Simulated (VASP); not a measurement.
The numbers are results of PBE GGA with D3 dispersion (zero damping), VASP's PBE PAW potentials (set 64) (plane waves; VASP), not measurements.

The input files of a VASP run:

File KPOINTS:
```
Regular mesh
0
Gamma
  6 6 4
```

File POSCAR:
```
PbI2
7.021770
  0.3272815052  -0.5668682186   0.0000000000
  0.3272815052   0.5668682186   0.0000000000
  0.0000000000   0.0000000000   1.0000000439
Pb I
1 2
Cart
  0.0000000000   0.0000000000   0.0000000000
  0.3272815052   0.1889564508   0.2681109746
  0.3272815052  -0.1889564508   0.7318890694
```

INCAR:
```
ALGO = Normal
EDIFF = 1E-7
ENCUT = 520
GGA = PE
ISIF = 2
ISMEAR = -5
IVDW = 11
LASPH = .True.
LCHARG = .True.
LEFG = .True.
LMAXMIX = 4
LORBIT = 11
LREAL = .False.
LWAVE = .False.
NEDOS = 601
NELM = 100
PREC = Accurate
SYSTEM = PbI2
```

POTCAR, in this order: Pb_d I (PBE.64 set). Program: vasp_std.

Output

### OUTCAR
```
 ion  position               nearest neighbor table
   1  0.000  0.000  0.000-   2 3.25   3 3.25   3 3.25   2 3.25   3 3.25   2 3.25
   2  0.333  0.667  0.268-   1 3.25   1 3.25   1 3.25
   3  0.667  0.333  0.732-   1 3.25   1 3.25   1 3.25
  LATTYP: Found a hexagonal cell.
 ALAT       =     4.5961910507
 C/A-ratio  =     1.5277368219
 Subroutine PRICEL returns:
 Original cell was already a primitive cell.
 Subroutine GETGRP returns: Found 12 space group operations
The static configuration has the point symmetry D_3d.
The dynamic configuration has the point symmetry D_3d.
 Subroutine INISYM returns: Found 12 space group operations
 Subroutine IBZKPT returns following result:
 Found     24 irreducible k-points:

 Following reciprocal coordinates:
            Coordinates               Weight
  0.000000  0.000000  0.000000      1.000000
  0.166667  0.000000  0.000000      6.000000
  0.333333 -0.000000  0.000000      6.000000
  0.500000  0.000000  0.000000      3.000000
  0.166667  0.166667  0.000000      6.000000
  0.333333  0.166667  0.000000     12.000000
  0.333333  0.333333  0.000000      2.000000
  0.000000  0.000000  0.250000      2.000000
  0.166667  0.000000  0.250000      6.000000
  0.000000  0.166667  0.250000      6.000000
  0.333333 -0.000000  0.250000      6.000000
 -0.000000  0.333333  0.250000      6.000000
  0.500000  0.000000  0.250000      6.000000
  0.166667  0.166667  0.250000     12.000000
  0.333333  0.166667  0.250000     12.000000
 -0.166667  0.500000  0.250000     12.000000
  0.333333  0.333333  0.250000      4.000000
  0.000000  0.000000  0.500000      1.000000
  0.166667  0.000000  0.500000      6.000000
  0.333333 -0.000000  0.500000      6.000000
  0.500000  0.000000  0.500000      3.000000
  0.166667  0.166667  0.500000      6.000000
...
```

File OSZICAR:
```
       N       E                     dE             d eps       ncg     rms          rms(c)
DAV:   1     0.236121273992E+03    0.23612E+03   -0.11894E+04   864   0.137E+03
DAV:   2     0.125598471104E+02   -0.22356E+03   -0.21833E+03  1042   0.323E+02
DAV:   3    -0.801404230019E+01   -0.20574E+02   -0.20427E+02  1070   0.107E+02
DAV:   4    -0.876834744471E+01   -0.75431E+00   -0.75294E+00  1220   0.250E+01
DAV:   5    -0.877935133120E+01   -0.11004E-01   -0.11003E-01  1020   0.256E+00    0.344E+00
DAV:   6    -0.858104421485E+01    0.19831E+00   -0.51581E-01  1092   0.503E+00    0.234E+00
DAV:   7    -0.857647452949E+01    0.45697E-02   -0.19070E-01  1006   0.226E+00    0.111E+00
DAV:   8    -0.857922709120E+01   -0.27526E-02   -0.24381E-02   894   0.149E+00    0.232E-01
DAV:   9    -0.857928487244E+01   -0.57781E-04   -0.35282E-03   948   0.488E-01    0.986E-02
DAV:  10    -0.857942083191E+01   -0.13596E-03   -0.45308E-04   904   0.174E-01    0.306E-02
DAV:  11    -0.857944111921E+01   -0.20287E-04   -0.54415E-05   996   0.456E-02    0.140E-02
DAV:  12    -0.857944220838E+01   -0.10892E-05   -0.11593E-05   972   0.199E-02    0.378E-03
DAV:  13    -0.857944227887E+01   -0.70493E-07   -0.96743E-07   976   0.638E-03
   1 F= -.92296075E+01 E0= -.92296075E+01  d E =0.000000E+00
```

### OUTCAR
```
------------------------ aborting loop because EDIFF is reached ----------------------------------------
 Edisp (eV)   -0.65017
  FORCE on cell =-STRESS in cart. coord.  units (eV):
  Direction    XX          YY          ZZ          XY          YZ          ZX
  --------------------------------------------------------------------------------------
  Total       0.05327     0.05327     0.02639     0.00000     0.00000    -0.00000
  in kB       0.66443     0.66443     0.32910     0.00000     0.00000    -0.00000
  external pressure =        0.55 kB  Pullay stress =        0.00 kB
  volume of cell :      128.46
      direct lattice vectors                 reciprocal lattice vectors
     2.298095455 -3.980418251  0.000000000     0.217571467 -0.125614940  0.000000000
     2.298095455  3.980418251  0.000000000     0.217571467  0.125614940  0.000000000
     0.000000000  0.000000000  7.021770309     0.000000000  0.000000000  0.142414228
  FREE ENERGIE OF THE ION-ELECTRON SYSTEM (eV)
  ---------------------------------------------------
  free  energy   TOTEN  =        -9.2296074700 eV

  energy  without entropy=       -9.2296074700  energy(sigma->0) =       -9.22960747

 total charge

# of ion       s       p       d       tot
------------------------------------------
    1        1.498   0.478   9.837  11.813
    2        1.514   2.765   0.010   4.289
    3        1.514   2.765   0.010   4.289
--------------------------------------------------
tot          4.527   6.007   9.858  20.392

 Electric field gradients after diagonalization (V/A^2)
 (convention: |V_zz| > |V_xx| > |V_yy|)
----------------------------------------------------------------------
 ion       V_xx      V_yy      V_zz     asymmetry (V_yy - V_xx)/ V_zz
----------------------------------------------------------------------
   1      -7.454    -7.454    14.909       0.000
   2      -6.008    -6.007    12.015       0.000
   3      -6.008    -6.007    12.015       0.000
```
(Selected blocks of OUTCAR.)

The compound is PbI2 in the 1T layered structure. It was relaxed first.
